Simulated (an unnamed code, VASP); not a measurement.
# C in two plane-wave programs

Aim: how closely do two programs agree when they are given the same cell, functional and k mesh? The cell is taken from a series of runs on this material, whose earlier steps may have relaxed, scaled, displaced or heated it; both programs get it as it stands.

Method: plane waves, with VASP 6.6.1 beside it; HSE06, in the unnamed code.

## (1) Starting point

Symmetry: I4_1/amd, No. 141, tetragonal system. The conventional cell has a = 2.488 Å, b = 2.488 Å, c = 3.563 Å, α = 90.00°, β = 90.00°, γ = 90.00°. Nearest to C lie 4 C at 1.53 Å.

As a file:

```xyz
4
Lattice="2.4877 0.0000 0.0000 0.0000 2.4877 0.0000 0.0000 0.0000 3.5631" Properties=species:S:1:pos:R:3 pbc="T T T"
C     0.0000    0.0000    1.7815
C     1.2439    0.0000    2.6723
C     1.2439    1.2439    0.0000
C     0.0000    1.2439    0.8908
```

## (2) VASP: single point, HSE06

A single point takes one fixed geometry, so differences don't come from the geometry; what else differs is listed under the comparison.

Lines of VASP's logs that name or quote its potential files are left out.

The run reads the wave functions of an earlier VASP run, which isn't shown here.

File INCAR:

```
SYSTEM = C
PREC = Accurate
ENCUT = 520
EDIFF = 1E-06
NELM = 100
ISMEAR = -1
SIGMA = 0.02
LREAL = .FALSE.
ALGO = Normal
LHFCALC = .TRUE.
AEXX = 0.25
GGA = PE
HFSCREEN = 0.208
LASPH = .TRUE.
NBANDS = 14
PRECFOCK = Fast
LORBIT = 11
LWAVE = .FALSE.
LCHARG = .FALSE.
KPAR = 8
ISIF = 2
```

File POSCAR:

```
C
1.0
    2.4877373400      0.0000000000      0.0000000000
    0.0000000000      2.4877373400      0.0000000000
    0.0000000000      0.0000000000      3.5630991696
C
4
Direct
    0.0000000000      0.0000000000      0.5000000000
    0.5000000000      0.0000000000      0.7500000000
    0.5000000000      0.5000000000      0.0000000000
    0.0000000000      0.5000000000      0.2500000000
```

File KPOINTS:

```
Automatic mesh
0
Gamma
7 7 5
0 0 0
```

The projector-augmented-wave data sets are C (PBE family, release 64).

The run is started by

```bash
> mpirun -np 8 vasp_std
```

Numbers of over 12 decimals in the logs are rounded to 6 here.

What it wrote:

```text
[banner, memory and clock lines left out]
running    8 mpi-ranks, on    1 nodes
 distrk:  each k-point on    1 cores,    8 groups
 distr:  one band on    1 cores,    1 groups

 POSCAR found type information on POSCAR C
 POSCAR found :  1 types and       4 ions
|                                                                             |
|           W    W    AA    RRRRR   N    N  II  N    N   GGGG   !!!           |
|           W    W   A  A   R    R  NN   N  II  NN   N  G    G  !!!           |
|           W    W  A    A  R    R  N N  N  II  N N  N  G       !!!           |
|           W WW W  AAAAAA  RRRRR   N  N N  II  N  N N  G  GGG   !            |
|           WW  WW  A    A  R   R   N   NN  II  N   NN  G    G                |
|           W    W  A    A  R    R  N    N  II  N    N   GGGG   !!!           |
|                                                                             |
|     For optimal performance we recommend to set                             |
|       NCORE = 2 up to number-of-cores-per-socket                            |
|     NCORE specifies how many cores store one orbital (NPAR=cpu/NCORE).      |
|     This setting can greatly improve the performance of VASP for DFT.       |
|     The default, NCORE=1 might be grossly inefficient on modern             |
|     multi-core architectures or massively parallel machines. Do your        |
|     Unfortunately you need to use the default for GW and RPA                |
|     calculations (for HF NCORE is supported but not extensively tested      |
|     yet).                                                                   |
|                                                                             |

 LDA part: xc-table for (Slater+PW92), standard interpolation
 found WAVECAR, reading the header
 POSCAR, INCAR and KPOINTS ok, starting setup
 FFT: planning ... GRIDC
 FFT: planning ... GRID_SOFT
 FFT: planning ... GRID
 reading WAVECAR
 the WAVECAR file was read successfully
 initial charge from wavefunction
 entering main loop
       N       E                     dE             d eps       ncg     rms          rms(c)
DAV:   1    -0.420902940804E+02   -0.42090E+02   -0.49259E-01   942   0.590E+00    0.101E+00
DAV:   2    -0.420918617262E+02   -0.15676E-02   -0.72297E-03  1014   0.692E-01    0.635E-01
DAV:   3    -0.420907417210E+02    0.11200E-02   -0.57291E-04  1038   0.207E-01    0.347E-01
DAV:   4    -0.420904247962E+02    0.31692E-03   -0.22505E-04   990   0.129E-01    0.185E-01
DAV:   5    -0.420903398071E+02    0.84989E-04   -0.58670E-05  1044   0.669E-02    0.988E-02
DAV:   6    -0.420903160305E+02    0.23777E-04   -0.14126E-05  1050   0.335E-02    0.534E-02
DAV:   7    -0.420903092344E+02    0.67961E-05   -0.33911E-06  1056   0.168E-02    0.292E-02
DAV:   8    -0.420903072308E+02    0.20035E-05   -0.82260E-07   648   0.863E-03    0.164E-02
DAV:   9    -0.420903066637E+02    0.56709E-06   -0.30525E-07   630   0.578E-03
   1 F= -.42090307E+02 E0= -.42090307E+02  d E =-.265918E-13
```

From OUTCAR (step 2):

```text
ion  position               nearest neighbor table
   1  0.000  0.000  0.500-   2 1.53   4 1.53   4 1.53   2 1.53
   2  0.500  0.000  0.750-   1 1.53   3 1.53   3 1.53   1 1.53
   3  0.500  0.500  0.000-   2 1.53   4 1.53   2 1.53   4 1.53
   4  0.000  0.500  0.250-   1 1.53   3 1.53   1 1.53   3 1.53

  LATTYP: Found a simple tetragonal cell.
 ALAT       =     2.4877373400
 C/A-ratio  =     1.4322650194

 Subroutine GETGRP returns: Found 16 space group operations
 (whereof  8 operations were pure point group operations)

The static configuration has the point symmetry D_2d.
 The point group associated with its full space group is D_4h.

 Found     30 irreducible k-points:

   k-points           NKPTS =     30   k-points in BZ     NKDIM =    245   number of bands    NBANDS=     14

   dimension x,y,z NGX =    20 NGY =   20 NGZ =   28
   dimension x,y,z NGXF=    40 NGYF=   40 NGZF=   56

   ENCUT  =  520.0 eV  38.22 Ry    6.18 a.u.   4.63  4.63  6.63*2*pi/ulx,y,z

   NELECT =      16.0000    total number of electrons

 k-points in reciprocal lattice and weights: Automatic mesh
   0.00000000  0.00000000  0.00000000       0.004
   0.14285714  0.00000000  0.00000000       0.016
   0.28571429  0.00000000  0.00000000       0.016
   0.42857143  0.00000000  0.00000000       0.016
   0.14285714  0.14285714  0.00000000       0.016
   0.28571429  0.14285714  0.00000000       0.033
   0.42857143  0.14285714  0.00000000       0.033
   0.28571429  0.28571429  0.00000000       0.016
   0.42857143  0.28571429  0.00000000       0.033
[...]
0.42857143  0.28571429  0.40000000       0.065
   0.42857143  0.42857143  0.40000000       0.033

  exchange ACFDT corr.  =         0.00000000  see jH, gK, PRB 81, 115126

 average (electrostatic) potential at core
       1 -41.2239       2 -41.2239       3 -41.2239       4 -41.2239

 E-fermi :  10.1239

 k-point     1 :       0.0000    0.0000    0.0000
  band No.  band energies     occupation
    ...
      4       2.6034      2.00000
      5       2.6034      2.00000
      6       9.3866      2.00000
      7       9.5930      2.00000
      8       9.5930      2.00000
      9      15.7052      0.00000
     10      15.7052      0.00000
     11      16.5278      0.00000
     12      16.5278      0.00000
     13      16.6935      0.00000
    ...

 k-point     2 :       0.1429    0.0000    0.0000
  band No.  band energies     occupation
    ...
      4       0.8280      2.00000
      5       2.9536      2.00000
      6       7.6123      2.00000
      7       7.9426      2.00000
      8       9.3394      2.00000
      9      16.0366      0.00000
     10      16.9638      0.00000
     11      17.5609      0.00000
     12      18.2181      0.00000
     13      18.3810      0.00000
    ...

 k-point     3 :       0.2857    0.0000    0.0000
  band No.  band energies     occupation
    ...
      4      -1.1106      2.00000
      5       3.9562      2.00000
      6       4.2293      2.00000
      7       5.0801      2.00000
      8       8.5110      2.00000
      9      17.0037      0.00000
     10      18.2414      0.00000
     11      19.6620      0.00000
     12      19.9427      0.00000
     13      23.7979      0.00000
    ...

  Total        1.4265709      1.4265709     -0.3720050      0.0000000      0.0000000      0.0000000
  in kB      103.6494475    103.6494475    -27.0285311      0.0000000      0.0000000      0.0000000
  external PRESSURE =      60.0901213 kB  Pullay stress =       0.0000000 kB

  energy-cutoff  :      520.00
  volume of cell :       22.05
      direct lattice vectors                 reciprocal lattice vectors
     2.487737340  0.000000000  0.000000000     0.401971697  0.000000000  0.000000000
     0.000000000  2.487737340  0.000000000     0.000000000  0.401971697  0.000000000
     0.000000000  0.000000000  3.563099170     0.000000000  0.000000000  0.280654552

 POSITION                                       TOTAL-FORCE (eV/Angst)
 -----------------------------------------------------------------------------------
      0.00000      0.00000      1.78155         0.000000     -0.000000      0.000000
      1.24387      0.00000      2.67232        -0.000000     -0.000000      0.000000
      1.24387      1.24387      0.00000         0.000000      0.000000      0.000000
      0.00000      1.24387      0.89077        -0.000000      0.000000      0.000000
 -----------------------------------------------------------------------------------
    total drift:                                0.000000      0.000000     -0.000000

  FREE ENERGIE OF THE ION-ELECTRON SYSTEM (eV)
  ---------------------------------------------------
  free  energy   TOTEN  =       -42.0903066637 eV

  energy  without entropy=      -42.0903066637  energy(sigma->0) =      -42.09030666

 total charge
# of ion       s       p       d       tot
------------------------------------------
    1        0.839   1.772   0.000   2.611
    2        0.839   1.772   0.000   2.611
    3        0.839   1.772   0.000   2.611
    4        0.839   1.772   0.000   2.611
--------------------------------------------------
tot          3.356   7.089   0.000  10.445

[... 3 further parts left out ...]
```

The run ends at a pressure of 6.01 GPa.

(Part 1 of 2 ends here.)

[Lines on the potential files, build, host, timing and source positions are cut from VASP's logs without a mark.]

[Logs are printed without paths, hosts, clocks, repeated set-up lines and the standing remarks that a program may print on its own settings, such as how far it seeks lower states.]

[Hosts, paths, dates, database ids (printed as entryN), source tags and the programs' standing remarks are cut or masked in the printed files.]

[VASP runs that did not converge can be left out without a line of their own.]
